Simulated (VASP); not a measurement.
Level of theory: PBEsol GGA, VASP's PBE PAW potentials (set 64) (plane waves; VASP 6.6.1).

VASP ran on this input.

### KPOINTS
```
Automatic mesh
0
Gamma
10 10 10
0 0 0
```

### INCAR
```
! general
SYSTEM  = HgSe
PREC    = Accurate
ENCUT   = 480   ! plane-wave cut-off (eV)
LREAL   = .FALSE.
LASPH   = .TRUE.   ! aspherical one-centre terms

! electronic loop
EDIFF   = 1E-7   ! SCF stop (eV)
NELM    = 100   ! most electronic steps
ALGO    = Normal   ! blocked Davidson
LMAXMIX = 6

! smearing
ISMEAR  = 1   ! Methfessel-Paxton
SIGMA   = 0.1   ! width (eV)

! functional
GGA     = PS

! ions
ISIF    = 2

! output
LWAVE   = .FALSE.
LCHARG  = .FALSE.
```

POSCAR:
```
HgSe
1
    0.0000000000     3.1638462559     3.1638462559
    3.1638462559     0.0000000000     3.1638462559
    3.1638462559     3.1638462559     0.0000000000
Hg Se
1 1
Direct
  0.0000000000   0.0000000000   0.0000000000
  0.2500000000   0.2500000000   0.2500000000
```

POTCAR, in this order: Hg Se (PBE.64 set). Program: vasp_std.

Question: What will the output report for the number of irreducible k-points (NKPTS), number of bands (NBANDS), largest plane-wave count, number of space-group operations, FFT grid (NGX, NGY, NGZ)?

Answer: 
| Property | Result |
|---|---|
| number of irreducible k-points (NKPTS) | 47 |
| number of bands (NBANDS) | 13 |
| largest plane-wave count | 1524 |
| number of space-group operations | 24 |
| FFT grid (NGX, NGY, NGZ) | 32 × 32 × 32 |

The compound is HgSe in the zinc blende structure. This cell was strained or had an atom moved on purpose.
